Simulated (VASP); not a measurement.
Calculation: LDA (Ceperley-Alder, Perdew-Zunger), VASP's LDA PAW potentials (set 64) (plane waves; VASP).

Input for VASP

KPOINTS_OPT:
```
k-points along high-symmetry lines
8
Line-mode
Reciprocal
  0.000000   0.000000   0.000000 ! GAMMA
  0.000000   0.500000   0.000000 ! X

  0.000000   0.500000   0.000000 ! X
  0.500000   0.500000   0.000000 ! M

  0.500000   0.500000   0.000000 ! M
  0.000000   0.000000   0.000000 ! GAMMA

  0.000000   0.000000   0.000000 ! GAMMA
  0.500000   0.500000   0.500000 ! R

  0.500000   0.500000   0.500000 ! R
  0.000000   0.500000   0.000000 ! X

  0.500000   0.500000   0.500000 ! R
  0.500000   0.500000   0.000000 ! M

  0.500000   0.500000   0.000000 ! M
  0.500000   0.000000   0.000000 ! X_1
```

**INCAR**
```
ALGO  =  Normal
EDIFF  =  1E-6
ENCUT  =  300
ISIF  =  2
ISMEAR  =  0
LASPH  =  .True.
LCHARG  =  .False.
LMAXMIX  =  6
LREAL  =  .False.
LWAVE  =  .False.
NELM  =  100
PREC  =  Accurate
SIGMA  =  0.02
SYSTEM  =  PtAs2
```

**KPOINTS**
```
Automatic mesh
0
Gamma
1 1 1
0 0 0
```

**POSCAR**
```
PtAs2
5.880450
  1.0000000000   0.0000000000   0.0000000000
  0.0000000000   1.0000000000   0.0000000000
  0.0000000000   0.0000000000   1.0000000000
As Pt
8 4
direct
  0.6170000000   0.8830000000   0.1170000000
  0.1170000000   0.6170000000   0.8830000000
  0.6170000000   0.6170000000   0.6170000000
  0.3830000000   0.3830000000   0.3830000000
  0.8830000000   0.1170000000   0.6170000000
  0.8830000000   0.3830000000   0.1170000000
  0.1170000000   0.8830000000   0.3830000000
  0.3830000000   0.1170000000   0.8830000000
  0.0000000000   0.5000000000   0.5000000000
  0.5000000000   0.0000000000   0.5000000000
  0.0000000000   0.0000000000   0.0000000000
  0.5000000000   0.5000000000   0.0000000000
```

POTCAR, in this order: As Pt (LDA.64 set). Program: vasp_std.

What VASP printed:

### OSZICAR
```
       N       E                     dE             d eps       ncg     rms          rms(c)
DAV:   1     0.282348585826E+03    0.28235E+03   -0.25980E+04    96   0.941E+02
DAV:   2    -0.752731816171E+02   -0.35762E+03   -0.34456E+03   112   0.216E+02
DAV:   3    -0.920672242896E+02   -0.16794E+02   -0.16398E+02   112   0.464E+01
DAV:   4    -0.923820271055E+02   -0.31480E+00   -0.31447E+00   112   0.645E+00
DAV:   5    -0.923917139857E+02   -0.96869E-02   -0.96859E-02   120   0.963E-01    0.244E+01
DAV:   6    -0.878649964720E+02    0.45267E+01   -0.21977E+01   112   0.207E+01    0.890E+00
DAV:   7    -0.873070258360E+02    0.55797E+00   -0.21649E+00   104   0.560E+00    0.505E+00
DAV:   8    -0.871159655551E+02    0.19106E+00   -0.33180E-01   112   0.254E+00    0.961E-01
DAV:   9    -0.871114859654E+02    0.44796E-02   -0.29108E-02   112   0.645E-01    0.381E-01
DAV:  10    -0.871104957933E+02    0.99017E-03   -0.33476E-03   112   0.221E-01    0.104E-01
DAV:  11    -0.871105178166E+02   -0.22023E-04   -0.38626E-04   112   0.637E-02    0.349E-02
DAV:  12    -0.871105090890E+02    0.87276E-05   -0.27426E-05   112   0.227E-02    0.499E-03
DAV:  13    -0.871105092264E+02   -0.13740E-06   -0.19955E-06    80   0.472E-03
   1 F= -.87110509E+02 E0= -.87110509E+02  d E =-.401661E-16
       N       E                     dE             ncg
       N       E                     dE             ncg
       N       E                     dE             ncg
       N       E                     dE             ncg
       N       E                     dE             ncg
       N       E                     dE             ncg
       N       E                     dE             ncg
       N       E                     dE             ncg
       N       E                     dE             ncg
       N       E                     dE             ncg
       N       E                     dE             ncg
       N       E                     dE             ncg
       N       E                     dE             ncg
       N       E                     dE             ncg
       N       E                     dE             ncg
       N       E                     dE             ncg
       N       E                     dE             ncg
       N       E                     dE             ncg
       N       E                     dE             ncg
       N       E                     dE             ncg
       N       E                     dE             ncg
       N       E                     dE             ncg
       N       E                     dE             ncg
       N       E                     dE             ncg
       N       E                     dE             ncg
       N       E                     dE             ncg
       N       E                     dE             ncg
       N       E                     dE             ncg
       N       E                     dE             ncg
       N       E                     dE             ncg
       N       E                     dE             ncg
       N       E                     dE             ncg
       N       E                     dE             ncg
       N       E                     dE             ncg
       N       E                     dE             ncg
       N       E                     dE             ncg
       N       E                     dE             ncg
       N       E                     dE             ncg
       N       E                     dE             ncg
       N       E                     dE             ncg
       N       E                     dE             ncg
       N       E                     dE             ncg
       N       E                     dE             ncg
       N       E                     dE             ncg
       N       E                     dE             ncg
       N       E                     dE             ncg
       N       E                     dE             ncg
       N       E                     dE             ncg
       N       E                     dE             ncg
       N       E                     dE             ncg
       N       E                     dE             ncg
       N       E                     dE             ncg
       N       E                     dE             ncg
       N       E                     dE             ncg
       N       E                     dE             ncg
       N       E                     dE             ncg
```

**OUTCAR**
```
------------------------ aborting loop because EDIFF is reached ----------------------------------------
  FORCE on cell =-STRESS in cart. coord.  units (eV):
  Direction    XX          YY          ZZ          XY          YZ          ZX
  --------------------------------------------------------------------------------------
  Total        0.1497629      0.1497629      0.1497629      0.0000000      0.0000000      0.0000000
  in kB        1.1800034      1.1800034      1.1800034      0.0000000      0.0000000      0.0000000
  external PRESSURE =       1.1800034 kB  Pullay stress =       0.0000000 kB
  volume of cell :      203.34
      direct lattice vectors                 reciprocal lattice vectors
     5.880450000  0.000000000  0.000000000     0.170055013  0.000000000  0.000000000
     0.000000000  5.880450000  0.000000000     0.000000000  0.170055013  0.000000000
     0.000000000  0.000000000  5.880450000     0.000000000  0.000000000  0.170055013
  FREE ENERGIE OF THE ION-ELECTRON SYSTEM (eV)
  ---------------------------------------------------
  free  energy   TOTEN  =       -87.1105092264 eV

  energy  without entropy=      -87.1105092264  energy(sigma->0) =      -87.11050923
```
(Selected blocks of OUTCAR.)

At this cut-off the stress carries a Pulay error, which pulls relaxed volumes low.

The structure is a typed PtAs2 crystal. The cell was not relaxed at this level. The k-mesh is coarse (spacing up to 1.07 per Å, 2π included), so the numbers may not be converged in it. The run is one of a series of settings (KPOINTS 1×1×1 Γ-centred mesh against the base run), some of them coarse on purpose.
